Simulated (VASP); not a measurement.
Calculation: PW91 GGA, VASP's PBE PAW potentials (set 64) (plane waves; VASP 6.6.1).

The input files of a VASP run:

### INCAR
```
LMAXMIX = 4
LORBIT = 11   ! lm-projected
LWAVE = .FALSE.
SIGMA = 0.05   ! width (eV)
ICHARG = 11
GGA = 91   ! PW91
EDIFF = 1E-7   ! SCF stop (eV)
PREC = Accurate
SYSTEM = InAs
NELM = 100   ! most electronic steps
ALGO = Normal   ! blocked Davidson
ISMEAR = 0   ! Gaussian
LCHARG = .FALSE.
ENCUT = 520   ! plane-wave cut-off (eV)
LREAL = .FALSE.   ! projection in real space or not
LASPH = .TRUE.
```

KPOINTS:
```
k-points along high-symmetry lines
15
Line-mode
Reciprocal
  0.000000   0.000000   0.000000 ! GAMMA
 -0.500000  -0.500000   0.000000 ! X

 -0.500000  -0.500000   0.000000 ! X
 -0.375000  -0.375000   0.250000 ! U

 -0.375000  -0.000000   0.375000 ! K
  0.000000   0.000000   0.000000 ! GAMMA

  0.000000   0.000000   0.000000 ! GAMMA
 -0.000000  -0.000000   0.500000 ! L

 -0.000000  -0.000000   0.500000 ! L
 -0.500000  -0.250000   0.250000 ! W

 -0.500000  -0.250000   0.250000 ! W
 -0.500000  -0.500000   0.000000 ! X
```

**POSCAR**
```
InAs
4.3743780
  0.0000000000   0.7071067239   0.7071067239
  0.7071067239   0.0000000000   0.7071067239
  0.7071067239   0.7071067239   0.0000000000
In As
1 1
Cart
  0.0000000000   0.0000000000   0.0000000000
  0.3535533620   0.3535533620   0.3535533620
```

POTCAR, in this order: In_d As (PBE.64 set). Program: vasp_std. Read from the step before: CHGCAR.

Output

OSZICAR:
```
       N       E                     dE             d eps       ncg     rms          rms(c)
DAV:   1     0.114105160273E+03    0.11411E+03   -0.84934E+03  2340   0.147E+03
DAV:   2     0.191200060690E+01   -0.11219E+03   -0.10910E+03  2430   0.320E+02
DAV:   3    -0.639105412035E+01   -0.83031E+01   -0.81803E+01  3070   0.912E+01
DAV:   4    -0.661188626330E+01   -0.22083E+00   -0.21992E+00  2682   0.169E+01
DAV:   5    -0.662125148205E+01   -0.93652E-02   -0.93642E-02  3416   0.300E+00
DAV:   6    -0.662149353161E+01   -0.24205E-03   -0.24205E-03  2927   0.419E-01
DAV:   7    -0.662150092450E+01   -0.73929E-05   -0.73931E-05  3504   0.732E-02
DAV:   8    -0.662150103703E+01   -0.11253E-06   -0.11260E-06  2721   0.889E-03
DAV:   9    -0.662150103913E+01   -0.20975E-08   -0.19049E-08  1958   0.156E-03
   1 F= -.66215010E+01 E0= -.66199332E+01  d E =-.313570E-02
```

File OUTCAR:
```
 val. band max:        3.7922455895   @ k =   0.0000   0.0000   0.0000

 cond. band min:       4.0023182630   @ k =   0.0000   0.0000   0.0357



 k-point     1 :       0.0000    0.0000    0.0000
  band No.  band energies     occupation
      1     -10.4817      2.00000
      2     -10.4817      2.00000
      3     -10.4817      2.00000
      4     -10.3807      2.00000
      5     -10.3807      2.00000
      6      -7.6479      2.00000
      7       3.2358      2.00000
      8       3.7922      1.46938
      9       3.7922      1.46938
     10       3.7922      1.46938
     11       7.6564      0.00000
     12       7.6564      0.00000
     13       7.6564      0.00000

 k-point     2 :      -0.0357   -0.0357    0.0000
  band No.  band energies     occupation
      1     -10.4838      2.00000
      2     -10.4809      2.00000
      3     -10.4809      2.00000
      4     -10.3809      2.00000
      5     -10.3804      2.00000
      6      -7.6321      2.00000
      7       2.9365      2.00000
      8       3.7462      1.94639
      9       3.7462      1.94639
     10       4.0925      0.00000
     11       7.5865      0.00000
     12       7.7206      0.00000
     13       7.7206      0.00000

 k-point     3 :      -0.0714   -0.0714    0.0000
  band No.  band energies     occupation
      1     -10.4900      2.00000
      2     -10.4786      2.00000
      3     -10.4786      2.00000
      4     -10.3817      2.00000
      5     -10.3797      2.00000
      6      -7.5852      2.00000
      7       2.4691      2.00000
      8       3.6177      2.00000
      9       3.6177      2.00000
     10       4.5602      0.00000
     11       7.4013      0.00000
     12       7.9036      0.00000
     13       7.9036      0.00000

 k-point     4 :      -0.1071   -0.1071    0.0000
  band No.  band energies     occupation
      1     -10.4998      2.00000
      2     -10.4749      2.00000
      3     -10.4749      2.00000
      4     -10.3831      2.00000
...
```

The density is held fixed in this step, so its total energy and stress have no physical meaning. Unless said otherwise, spin-orbit coupling is left out, though it shifts the bands of the heavy elements here.

The band edges printed in OUTCAR don't mark a true gap: bands 8 to 10 meet at Γ, where they are partly filled, so the gap is zero at this level, though real InAs is a semiconductor.

The compound is InAs in the zinc blende structure. It was relaxed first, which changed the volume by +6 %.
